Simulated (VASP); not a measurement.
Given:

```xyz
1
Lattice="-2.0592 2.0592 2.0592 2.0592 -2.0592 2.0592 2.0592 2.0592 -2.0592" Properties=species:S:1:pos:R:3 pbc="T T T"
Ba     0.0000     0.0000     0.0000
```

Method: PBEsol GGA, VASP's PBE PAW potentials (set 64) (plane waves; VASP 6.6.1). Settings: 500 eV cut-off, 12×12×12 Γ-centred mesh, first-order Methfessel-Paxton smearing of 0.10 eV, potentials Ba_sv.

Energy and stress use the plane-wave basis of the starting cell.

Q: The ions, cell shape and volume at an external pressure of 20.0 GPa are relaxed. What does this cell relax into?

A: 
```xyz
1
Lattice="-1.9202 1.9202 1.9202 1.9202 -1.9202 1.9202 1.9202 1.9202 -1.9202" Properties=species:S:1:pos:R:3 pbc="T T T"
Ba     1.9202     1.9202     1.9202
```
Space group Im-3m (229), at a tolerance of 0.03 Å.

Q: How do energy and volume change from the first to the last step?

A: The energy (σ→0) changes by +592.5 meV/atom and the volume by -18.9 %, in 4 ionic steps.

The element is Ba in the bcc structure, which is hypothetical at this pressure: real barium changes to other phases well below 20 GPa. This run relaxes it under an external pressure of 20 GPa. Symmetry was kept, so distortions that lower it aren't found.
